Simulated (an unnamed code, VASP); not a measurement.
# Cross-check of WSeS between VASP and the unnamed code, part 2 of 2

Wanted: the spread between two codes on one cell, functional and k mesh. The cell is taken from a series of runs on this material, whose earlier steps may have relaxed, scaled, displaced or heated it; both programs get it as it stands.

VASP 6.6.1 and the unnamed code.

So far: The starting structure; VASP: zone-centre phonons, PBEsol, pair 1.

### Step 3. The unnamed code: zone-centre phonons, PBEsol, pair 1

Level of this step: the unnamed code beside VASP: Kohn-Sham DFT, plane waves, PBEsol (unnamed code).

The unnamed code runs on its PAW soft_1 files.

The same cell, functional and mesh now go to the unnamed code, which takes its cutoff from its data sets.

input.yaml

```yaml
crystal:
  lattice:
    - [3.2069962185, 0.0, 0.0]
    - [-1.6034981092, 2.860660401, 0.0]
    - [0.0, 0.0, 30.4]
  atoms:
    - { symbol: W, position: [0.3345150415, 0.6690300829, 0.3297427527] }
    - { symbol: S, position: [0.6659831381, 0.3319662762, 0.3795967241] }
    - { symbol: Se, position: [0.6661684871, 0.3323369742, 0.2742131547] }
  periodic: [true, true, false]
kpoints:
  mp_grid: { grid: [12, 12, 1] }
hamiltonian:
  xc: pbesol
  pseudopotentials: { kind: paw, paw: { folder: soft_1 }, xc_functional: pbe }
scf:
  occupations: { method: fixed }
output:
  eigenvalues: true
phonons:
  method: dfpt
```

Command:

```bash
> dft run input.yaml --threads 4 --pin off --max-ram 16384MiB --backend cpu --events-out ev --progress --plain --runs-dir out
```

Numbers of over 12 decimals in the logs are rounded to 6 here.

The program printed:

```text
zone centre: on kpoints.mp_grid the ground state, and the responses unless they are solved on pairs of k-points, stand on 43 of the mesh's 144 k-points, reduced under 2 symmetry operations, with k and −k counted as one. Each operation leaves every solved displacement unchanged or reverses it
Engine: dft, aarch64-unknown-linux-gnu
Pseudopotentials: kind: paw
Pseudopotential: W, paw, valence charge 14, recommended cutoff 420 eV (normal), soft_1/W.paw
Pseudopotential: S, paw, valence charge 6, recommended cutoff 420 eV (normal), soft_1/S.paw
Pseudopotential: Se, paw, valence charge 16, recommended cutoff 420 eV (normal), soft_1/Se.paw
Functional definition: PBEsol
  exchange = pbesol_x
  correlation = pbesol_c
Crystal: 3 atoms, lattice volume = 278.893 Å³
Basis set: ecut = 420 eV, 5549 PW (Γ), exchange–correlation on 48×48×432 points (8 copies of the dense FFT grid, shifted against one another)
Bands: 22, of which v1, the nominal top of the filled ones, is band 18 counted from 1 (17 counted from 0)
Symmetry: 2 space group operations
k-points: 43 of 144 (time reversal used)
Non-local potential: W, projectors of the file, l = 0: 3, l = 1: 2, l = 2: 2, l = 3: 1
Non-local potential: S, projectors of the file, l = 0: 2, l = 1: 2, l = 2: 1
Non-local potential: Se, projectors of the file, l = 0: 2, l = 1: 2, l = 2: 3, l = 3: 1
PAW form: soft (Blöchl's): semilocal exchange-correlation on the pseudo side does not see the compensation charge
PAW frozen core: W, regenerated for the run's functional, and the local potential with it (the file was generated under x = pbe(κ = 0.804, μ = 0.219515), c = pbe(β = 0.066725))
PAW frozen core: S, regenerated for the run's functional, and the local potential with it (the file was generated under x = pbe(κ = 0.804, μ = 0.219515), c = pbe(β = 0.066725))
PAW frozen core: Se, regenerated for the run's functional, and the local potential with it (the file was generated under x = pbe(κ = 0.804, μ = 0.219515), c = pbe(β = 0.066725))
PAW one-centre angular grid: W, 590 points (default); XC on 64 Gauss nodes
PAW one-centre angular grid: S, 110 points (default); XC on 64 Gauss nodes
PAW one-centre angular grid: Se, 590 points (default); XC on 64 Gauss nodes
Initial density: superposition of atomic densities (neutral atoms: chi_scale 0, normalization atom)
Initial wavefunctions: pseudopotential atomic-orbital guess
Functional: x = pbesol(κ = 0.804, μ = 0.123457), c = pbesol(β = 0.046)
SCF iter   1: F=—  HF=-16569.245118 eV  |F-HF|=—  |Δ(HF+E_count)|=         —  Δρ=1.80e-2  dr2=1.40e0  ethr=3.10e-3  ⟨swp⟩=7.3  Hψ=5431  notcnv=0  defer=76
preconditioner: auto → Resta (q_TF=auto, 1.940 Å⁻¹)  ε∞=2.2  [insulator: Δε(μ)=1.459 eV  Ē_g=8.742 eV  n_scr=18 (ndim 8)  ℏωp=9.4 eV  f_vac=0.764  ε∞_Penn≈2.2  vacuum switching on, ρ_ref=5.5e-3 e/Å³]
SCF iter   2: F=—  HF=-16568.959932 eV  |F-HF|=—  |Δ(HF+E_count)|=   2.85e-1  Δρ=9.20e-3  dr2=9.36e-1  ethr=3.10e-3  ⟨swp⟩=4.5  Hψ=2173  notcnv=0  defer=84
SCF iter   3: F=—  HF=-16568.958366 eV  |F-HF|=—  |Δ(HF+E_count)|=   1.57e-3  Δρ=6.79e-3  dr2=1.12e0  ethr=2.60e-3  ⟨swp⟩=4.1  Hψ=1605  notcnv=0  defer=74
SCF iter   4: F=—  HF=-16568.848545 eV  |F-HF|=—  |Δ(HF+E_count)|=   1.10e-1  Δρ=2.33e-3  dr2=1.32e-2  ethr=2.60e-3  ⟨swp⟩=3.2  Hψ=1517  notcnv=0  defer=81
SCF iter   5: F=—  HF=-16568.855363 eV  |F-HF|=—  |Δ(HF+E_count)|=   6.82e-3  Δρ=1.51e-3  dr2=8.14e-3  ethr=3.67e-5  ⟨swp⟩=4.5  Hψ=2359  notcnv=0  defer=86
SCF iter   6: F=—  HF=-16568.854008 eV  |F-HF|=—  |Δ(HF+E_count)|=   1.35e-3  Δρ=5.32e-4  dr2=1.31e-3  ethr=2.26e-5  ⟨swp⟩=3.6  Hψ=1976  notcnv=0  defer=86
SCF iter   7: F=—  HF=-16568.853927 eV  |F-HF|=—  |Δ(HF+E_count)|=   8.16e-5  Δρ=1.61e-4  dr2=1.36e-4  ethr=3.65e-6  ⟨swp⟩=2.6  Hψ=1624  notcnv=0  defer=86
SCF iter   8: F=—  HF=-16568.853937 eV  |F-HF|=—  |Δ(HF+E_count)|=   1.04e-5  Δρ=3.52e-5  dr2=3.77e-6  ethr=3.77e-7  ⟨swp⟩=3.3  Hψ=1760  notcnv=0  defer=86
SCF iter   9: F=—  HF=-16568.853930 eV  |F-HF|=—  |Δ(HF+E_count)|=   7.04e-6  Δρ=1.11e-5  dr2=7.37e-7  ethr=1.05e-8  ⟨swp⟩=3.6  Hψ=2213  notcnv=0  defer=84
SCF iter  10: F=—  HF=-16568.853930 eV  |F-HF|=—  |Δ(HF+E_count)|=   8.95e-8  Δρ=3.20e-6  dr2=3.29e-8  ethr=2.05e-9  ⟨swp⟩=3.4  Hψ=2085  notcnv=0  defer=84
SCF iter  11: F=—  HF=-16568.853930 eV  |F-HF|=—  |Δ(HF+E_count)|=   9.30e-9  Δρ=9.97e-7  dr2=4.12e-9  ethr=9.14e-11  ⟨swp⟩=3.7  Hψ=2120  notcnv=0  defer=83
SCF iter  12: F=—  HF=-16568.853930 eV  |F-HF|=—  |Δ(HF+E_count)|=   4.27e-9  Δρ=5.43e-7  dr2=5.55e-9  ethr=1.15e-11  ⟨swp⟩=3.7  Hψ=2152  notcnv=0  defer=83
SCF iter  13: F=—  HF=-16568.853930 eV  |F-HF|=—  |Δ(HF+E_count)|=  1.46e-11  Δρ=2.19e-7  dr2=3.81e-10  ethr=1.15e-11  ⟨swp⟩=2.3  Hψ=1137  notcnv=0  defer=83
SCF iter  14: F=-16568.853930 eV  HF=-16568.853930 eV  |F-HF|=1.64e-10  |Δ(HF+E_count)|=  2.51e-10  Δρ=4.87e-8  dr2=1.33e-11  ethr=1.00e-12  ⟨swp⟩=21.0  Hψ=9899  notcnv=0
SCF 1 converged in 14 iterations: F = -16568.853930 eV  dr2 = 1.33e-11
  Residual-converged pass: ⟨swp⟩=1.0  Hψ=1120  notcnv=0  max |occ|·‖R‖ = 7.0e-9 eV (tolerance 1.0e-8 eV)  dr2=1.33e-11  dr2_onsite=4.22e-13  max |Δocc| = 0.0e0
  greatest PAW one-centre occupation: 1.000 electrons in one spin orbital (limit 2), on the Se atom at site 2 (counted from 0), in its partial waves of l = 2
DFPT response loops at Γ: preconditioner auto → none (the input reference at scf.mixing.eps_inf says where Resta's filter doesn't serve); β = 0.50; Broyden in place of MSR1
SCF converged after 14 iterations
Free energy (F): -16568.853930 eV
Harris-Foulkes:  -16568.853930 eV  (|F-HF|=1.64e-10)
Internal energy: -16568.853930 eV  (E = F + TS)
E sigma→0 (E₀):  -16568.853930 eV
Fermi energy:    -5.480382 eV
--- Per-component energies (eV) ---
  E_band       = -1145.464171
  E_kinetic    = 638.643294
  E_local      = -81732.794171  (includes V_loc(G=0)·N_el)
  E_nonlocal   = -340.648822
  E_hartree    = 40528.214647
  E_xc         = -438.660893
  E_vxc        = -404.273505  (∫ρ·V_xc dr)
  E_paw        = -11129.555226  (= ΣΔE_a)
  E_vpaw       = -362.819927  (= ΣTr[D̂ρ^β])
  E_aug_tail   = -0.000222  (compensation charges beyond the density's cutoff)
  E_ewald      = 35904.655204
  E_core_change = 1.292259  (= ΣΔE_core)
  E_smearing   = -0.000000  (= −TS)
  E_closure    = -0.000000  (closes the sum)
  Σ components = -16568.853930   (vs F -16568.853930, Δ=0.00e0)
--- Band table (eV; the first three rows and the last of 43) ---
  k-point 0: bands = [... 14 lower, -7.6305, -6.9787, -6.7440, -5.4804, -2.6662, -2.4910, -2.4556, -2.1458]
  k-point 1: bands = [... 14 lower, -7.8994, -6.8946, -6.8807, -5.5495, -2.8583, -2.7450, -2.3526, -2.2158]
  k-point 2: bands = [... 14 lower, -7.9134, -7.1233, -6.9360, -5.8429, -3.3342, -2.7402, -2.5662, -1.8406]
  k-point 42: bands = [... 14 lower, -8.9846, -8.6811, -7.2887, -6.1305, -3.2669, -2.3503, -2.2056, -0.6795]
--- Phonons (Γ-DFPT): 9 representative perturbations + reference, on 43 of 144 k-points (Σ response iterations 42) ---
  k mesh reduced under 2 symmetry operations, with k and −k counted as one. Each operation leaves every solved displacement unchanged or reverses it
  ASR residual: 6.400e-5 → 0.000e0 eV/Å²; symmetrization residual: 6.334e-6 eV/Å²
  ASR residual per site (eV/Å²): 3.31e-5 6.40e-5 2.54e-5
  Γ frequencies (cm⁻¹): 0.00 0.00 0.00 198.74 202.25 278.97 321.86 328.69 412.93
  non-analytic LO–TO correction: not included (Born effective charges unavailable; polar crystals: no LO–TO splitting at Γ)
```

Wall time 1.7 min (4 threads of Arm Neoverse V1, shared host); peak memory 1.3 GiB.

Reading the cycles: dr2 is the Hartree energy of the density residual (eV), the measure of convergence; HF is the Harris–Foulkes estimate of the energy, which meets the free energy F at convergence.

### Step 4. Side by side

Known differences besides the potentials themselves: fixed occupations in the unnamed code, narrow Gaussian smearing in VASP; the unnamed code cuts the interaction across the vacuum, VASP repeats the sheet without a dipole correction; the data sets hold 36 valence electrons in the unnamed code (on its PAW soft_1 files) and 18 in VASP; the cutoff is 420 eV in the unnamed code and 600 eV in VASP; the unnamed code makes its cores anew for this functional, VASP keeps those of its PBE data sets. Total energies have different zeros and are not compared.

The two programs side by side:

```tsv
quantity	unnamed code	VASP	difference
optical mode 1 (cm⁻¹)	198.7	199.6	-0.42 %
optical mode 2 (cm⁻¹)	202.2	203.0	-0.38 %
optical mode 3 (cm⁻¹)	279.0	280.9	-0.70 %
optical mode 4 (cm⁻¹)	321.9	323.5	-0.51 %
optical mode 5 (cm⁻¹)	328.7	330.4	-0.52 %
optical mode 6 (cm⁻¹)	412.9	415.6	-0.65 %
```

Modes are paired by rising frequency, not by their patterns, so a pair may set unlike modes beside each other; they are those without the splitting of longitudinal modes. Where the cell holds vacuum, a pressure given here is an average over it and none of the material.

### Step 5. VASP: zone-centre phonons, PBEsol, pair 2

Second derivatives magnify differences that forces hide, and they need a tight electronic threshold.

INCAR

```
SYSTEM = WSeS
PREC = Accurate
ENCUT = 600
EDIFF = 1E-08
NELM = 120
ISMEAR = 0
SIGMA = 0.01
LREAL = .FALSE.
ALGO = Normal
GGA = PS
NBANDS = 15
LASPH = .TRUE.
LORBIT = 11
LWAVE = .FALSE.
LCHARG = .FALSE.
ISIF = 2
IBRION = 8
GGA_COMPAT = .FALSE.
EFERMI = MIDGAP
NELMDL = -8
KPAR = 2
```

POSCAR

```
WSeS
1.0
    3.2711361428      0.0000000000      0.0000000000
   -1.6355680714      2.8328869989      0.0000000000
    0.0000000000      0.0000000000     30.4000000000
W S Se
1 1 1
Direct
    0.3333333333      0.6666666667      0.3297392655
    0.6666666666      0.3333333334      0.3794143400
    0.6666666666      0.3333333334      0.2743990259
```

KPOINTS

```
Automatic mesh
0
Gamma
12 12 1
0 0 0
```

PAW data sets: W, S and Se (PBE family, release 64).

Command:

```bash
> mpirun -np 2 vasp_std
```

The program printed:

```text
[banner, memory and clock lines left out]
running    2 mpi-ranks, on    1 nodes
[...]
[... a notice as in an earlier step ...]

 LDA part: xc-table for (Slater+PW92), standard interpolation
 POSCAR, INCAR and KPOINTS ok, starting setup
[...]
entering main loop
       N       E                     dE             d eps       ncg     rms          rms(c)
DAV:   1     0.143614262001E+03    0.14361E+03   -0.58547E+03   570   0.929E+02
DAV:   2    -0.636113407949E+01   -0.14998E+03   -0.13917E+03   976   0.158E+02
DAV:   3    -0.250840791289E+02   -0.18723E+02   -0.18559E+02   822   0.720E+01
DAV:   4    -0.254925598493E+02   -0.40848E+00   -0.40644E+00   717   0.134E+01
[...]
DAV:  30    -0.242382375279E+02   -0.26610E-07    0.63378E-10   593   0.412E-05    0.162E-05
DAV:  31    -0.242382375380E+02   -0.10193E-07    0.64720E-10   516   0.280E-05    0.110E-05
DAV:  32    -0.242382375393E+02   -0.12938E-08    0.70647E-10   614   0.172E-05
   1 F= -.24238238E+02 E0= -.24238238E+02  d E =0.000000E+00
[...]
RMM:   9    -0.700321232993E-01    0.23477E-06    0.22949E-08  4094   0.436E-05    0.126E-05
RMM:  10    -0.700320239455E-01    0.99354E-07    0.64423E-09  4041   0.181E-05    0.318E-06
RMM:  11    -0.700320225958E-01    0.13497E-08   -0.94138E-09  4123   0.564E-06    0.259E-06
 first order change of Fermi-energy   0.10675E-03
 force on displaced ion       3 direction 1 :  -8.991  -0.000  -0.000
 Linear response progress:
  Degree of freedom:   6/  6
       N       E                     dE             d eps       ncg     rms          rms(c)
RMM:   1    -0.131354264123E+00   -0.13135E+00    0.70961E-02  1311   0.157E+00
RMM:   2    -0.129984450128E+00    0.13698E-02   -0.29243E-03   915   0.356E-01    0.266E-01
RMM:   3    -0.129827851492E+00    0.15660E-03   -0.33339E-04   967   0.107E-01    0.210E-01
RMM:   4    -0.129880654176E+00   -0.52803E-04   -0.29160E-04   962   0.766E-02    0.434E-02
[...]
RMM:  16    -0.129881254294E+00   -0.26219E-07    0.58160E-09  1121   0.639E-05    0.638E-06
RMM:  17    -0.129881289406E+00   -0.35112E-07   -0.35585E-08  1081   0.264E-05    0.244E-06
RMM:  18    -0.129881282431E+00    0.69747E-08   -0.15077E-08   958   0.723E-06    0.169E-06
 first order change of Fermi-energy  -0.89277E+00
 force on displaced ion       3 direction 3 :   0.000  -0.000 -16.714
 Linear response finished
```

OUTCAR, selected parts (step 5):

```text
  Total       -1.9284020     -1.9284020     -0.0914339     -0.0000000      0.0000000      0.0000000
  in kB      -10.9674764    -10.9674764     -0.5200157     -0.0000000      0.0000000      0.0000000
  external PRESSURE =      -7.4849895 kB  Pullay stress =       0.0000000 kB

 POSITION                                       TOTAL-FORCE (eV/Angst)
 -----------------------------------------------------------------------------------
     -0.00000      1.88859     10.02407         0.000000      0.000000      0.013153
      1.63557      0.94430     11.53420         0.000000     -0.000000     -0.033343
      1.63557      0.94430      8.34173        -0.000000      0.000000      0.020190
 -----------------------------------------------------------------------------------
    total drift:                                0.000000     -0.000000     -0.000067

[... 2 further parts left out ...]
```

### Step 6. The unnamed code: zone-centre phonons, PBEsol, pair 2

The same cell, functional and mesh now go to the unnamed code, which takes its cutoff from its data sets.

The cell is taken from a series of runs on this material, whose earlier steps may have relaxed, scaled, displaced or heated it; both programs get it as it stands.

input.yaml, the sections that differ from step 3:

```yaml
crystal:
  lattice:
    - [3.2711361428, 0.0, 0.0]
    - [-1.6355680714, 2.8328869989, 0.0]
    - [0.0, 0.0, 30.4]
  atoms:
    - { symbol: W, position: [0.3333333333, 0.6666666667, 0.3297392655] }
    - { symbol: S, position: [0.6666666667, 0.3333333333, 0.37941434] }
    - { symbol: Se, position: [0.6666666667, 0.3333333333, 0.2743990259] }
  periodic: [true, true, false]
# kpoints, hamiltonian, scf, output, phonons: as in step 3
```

Command:

```bash
> dft run input.yaml --threads 4 --pin off --max-ram 16384MiB --backend cpu --events-out ev --progress --plain --runs-dir out
```

The program printed:

```text
[...]
Crystal: 3 atoms, lattice volume = 281.709 Å³
Basis set: ecut = 420 eV, 5609 PW (Γ), exchange–correlation on 48×48×432 points (8 copies of the dense FFT grid, shifted against one another)
Bands: 22, of which v1, the nominal top of the filled ones, is band 18 counted from 1 (17 counted from 0)
Symmetry: 6 space group operations
k-points: 43 of 144 (irreducible under 2 space group operations, time reversal used)
[...]
k-point 2: bands = [... 14 lower, -8.1138, -7.3431, -6.8813, -5.7801, -3.2629, -2.7736, -2.7689, -1.9634]
  k-point 42: bands = [... 14 lower, -8.9233, -8.7558, -7.3185, -6.0727, -3.3142, -2.6365, -2.1951, -0.7247]
[...]
ASR residual: 1.105e-4 → 0.000e0 eV/Å²; symmetrization residual: 2.326e-5 eV/Å²
  ASR residual per site (eV/Å²): 9.72e-5 3.29e-5 1.11e-4
  Γ frequencies (cm⁻¹): 0.00 0.00 0.00 199.89 199.89 278.29 323.46 323.46 410.66
[...]
[key lines of the parts left out:]
SCF converged after 12 iterations
Free energy (F): -16568.851103 eV
Fermi energy:    -5.441731 eV
```

The job ended after 67 s (4 threads of Arm Neoverse V1, shared host; peak memory 1.3 GiB).

### Step 7. Comparison

What differs besides the data sets and the points named for the pairs above, as far as they apply: the data sets hold 36 valence electrons in the unnamed code (on its PAW soft_1 files) and 18 in VASP. Total energies have different zeros and are not compared.

The two programs side by side:

```tsv
quantity	unnamed code	VASP	difference
optical mode 1 to 2 (cm⁻¹)	199.9	200.7	-0.39 %
optical mode 3 (cm⁻¹)	278.3	280.2	-0.68 %
optical mode 4 to 5 (cm⁻¹)	323.5	325.1	-0.50 %
optical mode 6 (cm⁻¹)	410.7	413.3	-0.63 %
```

Modes are paired by rising frequency, not by their patterns, so a pair may set unlike modes beside each other; they are those without the splitting of longitudinal modes. Where the cell holds vacuum, a pressure given here is an average over it and none of the material.

### Step 8. Results

- r.m.s. difference of the optical zone-centre modes, each program's sorted by frequency (zone-centre phonons, PBEsol, pair 1): 1.7 cm⁻¹
- difference in optical mode 3 (zone-centre phonons, PBEsol, pair 1): -0.7 %
- r.m.s. difference of the optical zone-centre modes, each program's sorted by frequency (zone-centre phonons, PBEsol, pair 2): 1.7 cm⁻¹
- difference in optical mode 3 (zone-centre phonons, PBEsol, pair 2): -0.7 %

The r.m.s. difference of the optical zone-centre modes, each program's sorted by frequency is 1.7 cm⁻¹ (zone-centre phonons, PBEsol, pair 1). The data sets hold unlike numbers of valence electrons (36 in the unnamed code and 18 in VASP), so part of the differences may come from the potentials. Among the rows given in per cent, the largest difference of the zone-centre phonons, PBEsol, pair 1 pair is in optical mode 3, -0.7 %. Among the rows given in per cent, the largest difference of the zone-centre phonons, PBEsol, pair 2 pair is in optical mode 3, -0.7 %. How closely two codes agree says nothing of how well the functional describes the real material.

[Lines on the potential files, build, host, timing and source positions are cut from VASP's logs without a mark.]

[Logs are printed without paths, hosts, clocks, repeated set-up lines and the standing remarks that a program may print on its own settings, such as how far it seeks lower states.]

[Hosts, paths, dates, database ids (printed as entryN), source tags and the programs' standing remarks are cut or masked in the printed files.]

[VASP runs that did not converge can be left out without a line of their own.]
